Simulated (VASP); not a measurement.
# W2N3 (P-3m1) in VASP: further runs

W2N3 is run at these levels: r2SCAN; tasks: single point.

Everything below comes from runs of VASP 6.6.1. Logs are shortened: lines on timing, memory, paths and dates and some standing lists are left out, and cuts for length are marked.

## (1) The cell of the first run

Symmetry: P-3m1, No. 164, trigonal system. Conventional cell: a = 3.426 Å, b = 3.426 Å, c = 5.330 Å, α = 90.00°, β = 90.00°, γ = 120.00°. W (site symmetry 3m) has 7 N at 2.06 to 2.37 Å within 2.7 Å. Within 3.1 Å of N (site symmetry -3m) lie 6 W at 2.37 Å and 6 N at 2.74 Å. N (site symmetry 3m) has 4 W at 2.06 to 2.13 Å and 6 N at 2.51 to 2.74 Å within 2.8 Å.

## (2) Single point, r2SCAN

Contents of POSCAR:

```
W2N3
1.0
    3.4257420902      0.0000000000      0.0000000000
   -1.7128710451      2.9667796769      0.0000000000
    0.0000000000      0.0000000000      5.3298982266
W N
2 3
Direct
    0.3333333333      0.6666666667      0.2450000000
    0.6666666667      0.3333333333      0.7550000000
    0.0000000000      0.0000000000      0.0000000000
    0.3333333333      0.6666666667      0.6450000000
    0.6666666667      0.3333333333      0.3550000000
```

Contents of INCAR.step1:

```
PREC = Accurate
ENCUT = 660
ISMEAR = 0
SIGMA = 0.1
LREAL = F
LASPH = T
NELM = 120
NBANDS = 30
GGA = PE
ALGO = Normal
EDIFF = 1E-5
LWAVE = T
LCHARG = F
GGA_COMPAT = F
```

Contents of INCAR.step2:

```
PREC = Accurate
ENCUT = 660
EDIFF = 1E-6
ISMEAR = 0
SIGMA = 0.1
LREAL = F
LASPH = T
NELM = 120
ALGO = Normal
ISIF = 2
LWAVE = F
LCHARG = F
METAGGA = R2SCAN
LMIXTAU = T
NBANDS = 30
ISTART = 1
GGA_COMPAT = F
```

Contents of KPOINTS:

```
Automatic mesh
0
Gamma
  6 6 4
```

Potentials or basis: VASP PAW PBE potentials, release 64 (W_sv, N).

Command:

```
cat potpaw_PBE.64/W_sv/POTCAR potpaw_PBE.64/N/POTCAR > POTCAR
cp INCAR.step1 INCAR
mpirun -np 1 vasp_std > vasp.out
cp INCAR.step2 INCAR
mpirun -np 1 vasp_std > vasp.out
```

OUTCAR:

```text
PREC = Accurate
   ENCUT = 660
   EDIFF = 1E-6
   ISMEAR = 0
   LREAL = F
   LASPH = T
   NELM = 120
   ISIF = 2
   METAGGA = R2SCAN
   ISTART = 1

 ion  position               nearest neighbor table
   1  0.333  0.667  0.245-   5 2.06   5 2.06   5 2.06   4 2.13   3 2.37   3 2.37   3 2.37   2 3.28
                             2 3.28   2 3.28   2 3.36   2 3.36   2 3.36
   2  0.667  0.333  0.755-   4 2.06   4 2.06   4 2.06   5 2.13   3 2.37   3 2.37   3 2.37   1 3.28
                             1 3.28   1 3.28   1 3.36   1 3.36   1 3.36
   3  0.000  0.000  0.000-   1 2.37   2 2.37   1 2.37   2 2.37   2 2.37   1 2.37
   4  0.333  0.667  0.645-   2 2.06   2 2.06   2 2.06   1 2.13
   5  0.667  0.333  0.355-   1 2.06   1 2.06   1 2.06   2 2.13

  LATTYP: Found a hexagonal cell.
 ALAT       =     3.4257420902
 C/A-ratio  =     1.5558375634

  Lattice vectors:

 A1 = (   3.4257420902,   0.0000000000,   0.0000000000)
 A2 = (  -1.7128710451,   2.9667796769,   0.0000000000)
 A3 = (   0.0000000000,   0.0000000000,   5.3298982266)

Analysis of symmetry for initial positions (statically):
=====================================================================
 Subroutine PRICEL returns:
 Original cell was already a primitive cell.

 Routine SETGRP: Setting up the symmetry group for a
 hexagonal supercell.

 Subroutine GETGRP returns: Found 12 space group operations
 (whereof 12 operations were pure point group operations)
 out of a pool of 24 trial point group operations.

The static configuration has the point symmetry D_3d.

Analysis of symmetry for dynamics (positions and initial velocities):
=====================================================================
 Subroutine PRICEL returns:
 Original cell was already a primitive cell.

 Routine SETGRP: Setting up the symmetry group for a
 hexagonal supercell.

 Subroutine GETGRP returns: Found 12 space group operations
 (whereof 12 operations were pure point group operations)
 out of a pool of 24 trial point group operations.

The dynamic configuration has the point symmetry D_3d.

 Subroutine INISYM returns: Found 12 space group operations
 (whereof 12 operations are pure point group operations),
 and found     1 'primitive' translations

----------------------------------------------------------------------------------------

                                     Primitive cell

  volume of cell :      54.1700

  direct lattice vectors                    reciprocal lattice vectors
     3.425742090  0.000000000  0.000000000     0.291907556  0.168532906  0.000000000
    -1.712871045  2.966779677  0.000000000     0.000000000  0.337065812  0.000000000
     0.000000000  0.000000000  5.329898227     0.000000000  0.000000000  0.187620843

  length of vectors
     3.425742090  3.425742090  5.329898227     0.337065812  0.337065812  0.187620843

  position of ions in fractional coordinates (direct lattice)
     0.333333333  0.666666667  0.245000000
     0.666666667  0.333333333  0.755000000
     0.000000000  0.000000000  0.000000000
     0.333333333  0.666666667  0.645000000
     0.666666667  0.333333333  0.355000000

  ion indices of the primitive-cell ions
   primitive index   ion index
                 1           1
                 2           2
                 3           3
                 4           4
                 5           5

----------------------------------------------------------------------------------------

 KPOINTS: Automatic mesh

Automatic generation of k-mesh.
 Grid dimensions read from file:
 generate k-points for:    6    6    4

 Generating k-lattice:

  Cartesian coordinates                     Fractional coordinates (reciprocal lattice)
     0.048651259  0.028088818  0.000000000     0.166666667  0.000000000  0.000000000
     0.000000000  0.056177635  0.000000000     0.000000000  0.166666667  0.000000000
     0.000000000  0.000000000  0.046905211     0.000000000  0.000000000  0.250000000

  Length of vectors
     0.056177635  0.056177635  0.046905211

  Shift w.r.t. Gamma in fractional coordinates (k-lattice)
     0.000000000  0.000000000  0.000000000

 Subroutine IBZKPT returns following result:
 ===========================================

 Found     24 irreducible k-points:

 Following reciprocal coordinates:
            Coordinates               Weight
  0.000000  0.000000  0.000000      1.000000
  0.166667 -0.000000  0.000000      6.000000
  0.333333  0.000000  0.000000      6.000000
  0.500000 -0.000000  0.000000      3.000000
  0.166667  0.166667  0.000000      6.000000
  0.333333  0.166667  0.000000     12.000000
[... 16 lines left out ...]
  0.333333  0.166667  0.500000     12.000000
  0.333333  0.333333  0.500000      2.000000
   k-points           NKPTS =     24   k-points in BZ     NKDIM =     24   number of bands    NBANDS=     30
   number of dos      NEDOS =    301   number of ions     NIONS =      5
   total plane-waves  NPLWV =  43200
   dimension x,y,z NGX =    30 NGY =   30 NGZ =   48
   dimension x,y,z NGXF=    60 NGYF=   60 NGZF=   96
   ions per type =               2   3
   NGX,Y,Z   is equivalent  to a cutoff of  14.56, 14.56, 14.97 a.u.
   NGXF,Y,Z  is equivalent  to a cutoff of  29.12, 29.12, 29.94 a.u.
 SYSTEM =  unknown system
   PREC   = accura    normal or accurate (medium, high low for compatibility)
   ISTART =      1    job   : 0-new  1-cont  2-samecut
   ICHARG =      0    charge: 1-file 2-atom 10-const
   ISPIN  =      1    spin polarized calculation?
   LNONCOLLINEAR =      F non collinear calculations
   LSORBIT =      F    spin-orbit coupling
   LASPH  =      T    aspherical Exc in radial PAW
   ENCUT  =  660.0 eV  48.51 Ry    6.96 a.u.   7.18  7.18 11.16*2*pi/ulx,y,z
   NELM   =    120;   NELMIN=  2; NELMDL=  0     # of ELM steps
   EDIFF  = 0.1E-05   stopping-criterion for ELM
   LREAL  =      F    real-space projection
   EDIFFG = 0.1E-04   stopping-criterion for IOM
   NSW    =      0    number of steps for IOM
   IBRION =     -1    ionic relax: 0-MD 1-quasi-New 2-CG
   NFREE  =      0    steps in history (QN), initial steepest desc. (CG)
   ISIF   =      2    stress and relaxation
   ISYM   =      2    0-nonsym 1-usesym 2-fastsym
   POTIM  = 0.5000    time-step for ionic-motion
   TEBEG  =    0.0;   TEEND  =   0.0 temperature during run
   PSTRESS=    0.0 pullay stress
   NELECT =      43.0000    total number of electrons
   NUPDOWN=      -1.0000    fix difference up-down
   EMIN   =  10.00;   EMAX   =-10.00  energy-range for DOS
   EFERMI =   0.00;   METHOD = LEGACY
   ISMEAR =     0;   SIGMA  =   0.10  broadening in eV -4-tet -1-fermi 0-gaus
   EFERMI_NEDOS =   21; number of points for ismear=-14 and -15
   IALGO  =     38    algorithm
   IMIX   =      4    mixing-type and parameters
     AMIX     =   0.40;   BMIX     =  1.00
     AMIX_MAG =   1.60;   BMIX_MAG =  1.00
  volume/ion in A,a.u.               =      10.83        73.11
  Fermi-wavevector in a.u.,A,eV,Ry     =   1.515810  2.864465 31.261823  2.297679
  Thomas-Fermi vector in A             =   2.625284
   LORBIT       =      0    0 simple, 1 ext, 2 COOP (PROOUT), +10 PAW based schemes
   METAGGA = R2SCAN    functional components
   LHFCALC =     F    Hartree Fock is set to
   AEXX    =    0.0000 exact exchange contribution
   IVDW    =     0    specifies the selected vdW correction
   LEPSILON=     F    determine dielectric tensor
   LRPA    =     F    only Hartree local field effects (RPA)
 non-spin polarized calculation
 Gauss-broadening in eV      SIGMA  =   0.10
  energy-cutoff  :      660.00
  volume of cell :       54.17
 maximum number of plane-waves:      2106
 NGX is ok and might be reduce to    30
   NGX = 15   NGY = 15   NGZ = 23

 number of electron      42.9999999 magnetization

 Free energy of the ion-electron system (eV)
  ---------------------------------------------------
  ext. energy  EPLUGINS =         0.00000000
  ---------------------------------------------------
  free energy    TOTEN  =      -129.57489794 eV

  energy without entropy =     -129.55169047  energy(sigma->0) =     -129.56329420

 E-fermi :  10.0140     XC(G=0): -13.7704

 val. band max:       10.0054116229   @ k =   0.1667  -0.0000   0.2500
 cond. band min:      10.0202393242   @ k =   0.1667  -0.0000   0.5000
 fundamental gap:      0.0148277013
 Fermi energy:        10.0140056820

 k-point     1 :       0.0000    0.0000    0.0000
  band No.  band energies     occupation
      1     -67.7124      2.00000
      2     -67.6967      2.00000
      3     -31.4881      2.00000
      4     -31.1863      2.00000
      5     -31.1328      2.00000
      6     -31.1328      2.00000
[... 22 lines left out ...]
     29      14.9731      0.00000
     30      16.6397      0.00000

 k-point     2 :       0.1667   -0.0000    0.0000
  band No.  band energies     occupation
      1     -67.7097      2.00000
      2     -67.6959      2.00000
      3     -31.4641      2.00000
      4     -31.1982      2.00000
      5     -31.1808      2.00000
      6     -31.1483      2.00000
[... 22 lines left out ...]
     29      15.5207      0.00000
     30      16.1091      0.00000

 k-point     3 :       0.3333    0.0000    0.0000
  band No.  band energies     occupation
      1     -67.7039      2.00000
      2     -67.6949      2.00000
      3     -31.4059      2.00000
      4     -31.2783      2.00000
      5     -31.2322      2.00000
      6     -31.2301      2.00000
[... 22 lines left out ...]
     29      14.8796      0.00000
     30      15.8877      0.00000

 k-point     4 :       0.5000   -0.0000    0.0000
  band No.  band energies     occupation
      1     -67.7003      2.00000
      2     -67.6951      2.00000
      3     -31.3631      2.00000
      4     -31.3275      2.00000
      5     -31.2756      2.00000
      6     -31.2632      2.00000
[... 616 lines left out ...]
     29      14.5160      0.00000
     30      15.3649      0.00000

 k-point    23 :       0.3333    0.1667    0.5000
  band No.  band energies     occupation
      1     -67.6980      2.00000
      2     -67.6975      2.00000
      3     -31.3925      2.00000
      4     -31.3798      2.00000
      5     -31.2173      2.00000
      6     -31.2106      2.00000
[... 22 lines left out ...]
     29      14.4566      0.00000
     30      14.7017      0.00000

 k-point    24 :       0.3333    0.3333    0.5000
  band No.  band energies     occupation
      1     -67.6969      2.00000
      2     -67.6969      2.00000
      3     -31.3837      2.00000
      4     -31.3837      2.00000
      5     -31.2314      2.00000
      6     -31.2182      2.00000
[... 22 lines left out ...]
     29      13.7994      0.00000
     30      15.2241      0.00000

------------------------ aborting loop because EDIFF is reached ----------------------------------------

  FORCE on cell =-STRESS in cart. coord.  units (eV):
  Direction    XX          YY          ZZ          XY          YZ          ZX
  --------------------------------------------------------------------------------------
  -------------------------------------------------------------------------------------
  Total       -5.6334090     -5.6334090     -7.0565984      0.0000000     -0.0000000      0.0000000
  in kB     -166.6184112   -166.6184112   -208.7118503      0.0000000     -0.0000000      0.0000000
  external PRESSURE =    -180.6495576 kB  Pullay stress =       0.0000000 kB

 VOLUME and BASIS-vectors are now :
 -----------------------------------------------------------------------------
  energy-cutoff  :      660.00
  volume of cell :       54.17
      direct lattice vectors                 reciprocal lattice vectors
     3.425742090  0.000000000  0.000000000     0.291907556  0.168532906  0.000000000
    -1.712871045  2.966779677  0.000000000     0.000000000  0.337065812  0.000000000
     0.000000000  0.000000000  5.329898227     0.000000000  0.000000000  0.187620843

 POSITION                                       TOTAL-FORCE (eV/Angst)
 -----------------------------------------------------------------------------------
     -0.00000      1.97785      1.30583         0.000000     -0.000000      0.229403
      1.71287      0.98893      4.02407        -0.000000      0.000000     -0.229403
      0.00000      0.00000      0.00000         0.000000      0.000000      0.000000
     -0.00000      1.97785      3.43778         0.000000     -0.000000      0.084921
      1.71287      0.98893      1.89211        -0.000000      0.000000     -0.084921
 -----------------------------------------------------------------------------------
    total drift:                               -0.000000      0.000000     -0.000000

  FREE ENERGIE OF THE ION-ELECTRON SYSTEM (eV)
  ---------------------------------------------------
  free  energy   TOTEN  =      -129.5748979417 eV

  energy  without entropy=     -129.5516904670  energy(sigma->0) =     -129.56329420
```

Wall time 4.3 min (1 thread of Oxide Virtual Turin-like, shared host); peak memory 0.2 GiB.

What came out:

| Item | Value |
| --- | --- |
| Free energy | -129.5749 eV |
| Pressure | -18.1 GPa |
| Largest force | 0.229 eV/Å |
| Band gap on the k mesh | zero (an odd number of electrons rules out a gap without spin polarisation) |

Forces on the atoms (eV/Å):
```
W    0.000  0.000  0.229
W    0.000  0.000 -0.229
N    0.000  0.000  0.000
N    0.000  0.000  0.085
N    0.000  0.000 -0.085
```

Caveat: the cell stands under tension; the PAW data sets were made with another functional, which shifts forces and pressure a little; spin-orbit coupling is left out, which moves the levels of the heavy elements; an odd number of electrons without spin polarisation forces a metal; a magnetic or distorted state may lie lower.

[end of part 1 of 3]

The gap in the log of VASP goes by the Fermi energy; the results here count the filled bands.